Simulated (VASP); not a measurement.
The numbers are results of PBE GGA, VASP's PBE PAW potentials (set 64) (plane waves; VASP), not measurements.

The input files of a VASP run:

**INCAR**
```
ISIF=3   # ions, shape and volume
LASPH=.True.   # aspherical one-centre terms
LWAVE=.False.
ISMEAR=0
PREC=Accurate
NELM=100
LREAL=.False.   # projection in real space or not
LCHARG=.False.
EDIFFG=-0.01   # ionic stop
LMAXMIX=6   # l cut-off of mixed one-centre charges
IBRION=2   # conjugate gradients
SYSTEM=HgSe
NSW=60   # most ionic steps
GGA=PE
EDIFF=1E-6   # SCF stop (eV)
ENCUT=520   # plane-wave cut-off (eV)
ALGO=Normal   # blocked Davidson
SIGMA=0.05   # width (eV)
```

### POSCAR
```
HgSe
1.0
  0.0000000000   3.0400000000   3.0400000000
  3.0400000000   0.0000000000   3.0400000000
  3.0400000000   3.0400000000   0.0000000000
Hg Se
1 1
Direct
  0.0000000000   0.0000000000   0.0000000000
  0.2500000000   0.2500000000   0.2500000000
```

KPOINTS:
```
Automatic mesh
0
Gamma
7 7 7
0 0 0
```

POTCAR, in this order: Hg Se (PBE.64 set). Program: vasp_std.

The run wrote:

**OSZICAR**
```
       N       E                     dE             d eps       ncg     rms          rms(c)
DAV:   1     0.109633003629E+03    0.10963E+03   -0.88489E+03   528   0.125E+03
DAV:   2     0.318421645517E+00   -0.10931E+03   -0.10394E+03   565   0.277E+02
DAV:   3    -0.429132816944E+01   -0.46097E+01   -0.45847E+01   615   0.581E+01
DAV:   4    -0.431746046229E+01   -0.26132E-01   -0.26127E-01   545   0.439E+00
DAV:   5    -0.431761038756E+01   -0.14993E-03   -0.14992E-03   625   0.317E-01    0.846E+00
DAV:   6    -0.402039942658E+01    0.29721E+00   -0.62219E-01   745   0.122E+01    0.643E+00
DAV:   7    -0.400941113497E+01    0.10988E-01   -0.14063E-01   570   0.315E+00    0.275E+00
DAV:   8    -0.400854334423E+01    0.86779E-03   -0.18437E-02   550   0.199E+00    0.237E-01
DAV:   9    -0.400836028596E+01    0.18306E-03   -0.22964E-03   600   0.774E-01    0.997E-02
DAV:  10    -0.400836173226E+01   -0.14463E-05   -0.20218E-04   545   0.216E-01    0.321E-02
DAV:  11    -0.400837754613E+01   -0.15814E-04   -0.51776E-05   530   0.834E-02    0.150E-02
DAV:  12    -0.400837547443E+01    0.20717E-05   -0.13306E-05   610   0.590E-02    0.533E-03
DAV:  13    -0.400837575099E+01   -0.27655E-06   -0.14426E-06   437   0.819E-03
   1 F= -.40083758E+01 E0= -.40082633E+01  d E =-.400838E+01
       N       E                     dE             d eps       ncg     rms          rms(c)
DAV:   1    -0.631890877738E+01   -0.23105E+01   -0.50330E+01   535   0.923E+01    0.168E+01
DAV:   2    -0.439579371724E+01    0.19231E+01   -0.43657E+00   520   0.302E+01    0.585E+00
DAV:   3    -0.413753107428E+01    0.25826E+00   -0.50234E-01   560   0.770E+00    0.568E+00
DAV:   4    -0.408027187750E+01    0.57259E-01   -0.88658E-02   525   0.246E+00    0.159E+00
DAV:   5    -0.407729234501E+01    0.29795E-02   -0.69895E-03   555   0.920E-01    0.234E-01
DAV:   6    -0.407747655308E+01   -0.18421E-03   -0.99367E-04   575   0.289E-01    0.718E-02
DAV:   7    -0.407756316447E+01   -0.86611E-04   -0.77396E-05   595   0.714E-02    0.297E-02
DAV:   8    -0.407757816090E+01   -0.14996E-04   -0.21331E-05   585   0.512E-02    0.474E-03
DAV:   9    -0.407757939000E+01   -0.12291E-05   -0.91342E-07   451   0.774E-03    0.532E-03
DAV:  10    -0.407757960638E+01   -0.21638E-06   -0.43782E-07   400   0.536E-03
   2 F= -.40775796E+01 E0= -.40774672E+01  d E =-.692039E-01
       N       E                     dE             d eps       ncg     rms          rms(c)
DAV:   1    -0.424580374176E+01   -0.16822E+00   -0.33465E+00   545   0.225E+01    0.278E+00
DAV:   2    -0.410116639106E+01    0.14464E+00   -0.36171E-01   545   0.929E+00    0.910E-01
DAV:   3    -0.408645421816E+01    0.14712E-01   -0.49509E-02   530   0.221E+00    0.915E-01
DAV:   4    -0.408533939871E+01    0.11148E-02   -0.37284E-03   545   0.650E-01    0.854E-02
DAV:   5    -0.408520456865E+01    0.13483E-03   -0.10968E-03   545   0.491E-01    0.110E-01
DAV:   6    -0.408521590200E+01   -0.11333E-04   -0.14269E-04   560   0.156E-01    0.164E-02
DAV:   7    -0.408521712622E+01   -0.12242E-05   -0.19079E-06   476   0.181E-02    0.121E-02
DAV:   8    -0.408521992085E+01   -0.27946E-05   -0.33167E-06   565   0.133E-02    0.233E-03
DAV:   9    -0.408521993867E+01   -0.17822E-07   -0.52315E-08   315   0.189E-03
   3 F= -.40852199E+01 E0= -.40851075E+01  d E =-.768442E-01
```

File OUTCAR:
```
------------------------ aborting loop because EDIFF is reached ----------------------------------------
  FORCE on cell =-STRESS in cart. coord.  units (eV):
  Direction    XX          YY          ZZ          XY          YZ          ZX
  --------------------------------------------------------------------------------------
  Total        0.0075020      0.0075020      0.0075020     -0.0000000      0.0000000     -0.0000000
  in kB        0.1951026      0.1951026      0.1951026     -0.0000000      0.0000000     -0.0000000
  external PRESSURE =       0.1951026 kB  Pullay stress =       0.0000000 kB
  volume of cell :       61.61
      direct lattice vectors                 reciprocal lattice vectors
     0.000000000  3.134713706  3.134713706    -0.159504199  0.159504199  0.159504199
     3.134713706  0.000000000  3.134713706     0.159504199 -0.159504199  0.159504199
     3.134713706  3.134713706  0.000000000     0.159504199  0.159504199 -0.159504199
  FREE ENERGIE OF THE ION-ELECTRON SYSTEM (eV)
  ---------------------------------------------------
  free  energy   TOTEN  =        -4.0852199387 eV

  energy  without entropy=       -4.0849950646  energy(sigma->0) =       -4.08510750

 reached required accuracy - stopping structural energy minimisation
```
(Selected blocks of OUTCAR.)

File CONTCAR:
```
HgSe
   1.00000000000000
     0.0000000000000000    3.1347137062143369    3.1347137062143369
     3.1347137062143369    0.0000000000000000    3.1347137062143369
     3.1347137062143369    3.1347137062143369    0.0000000000000000
  Hg              Se
     1     1
Direct
     0.0000000000000000    0.0000000000000000    0.0000000000000000
     0.2500000000000000    0.2500000000000000    0.2500000000000000
```

Energy and stress use the plane-wave basis of the starting cell.

The compound is HgSe in the zinc blende structure. This run relaxes it. Symmetry was kept, so distortions that lower it aren't found.
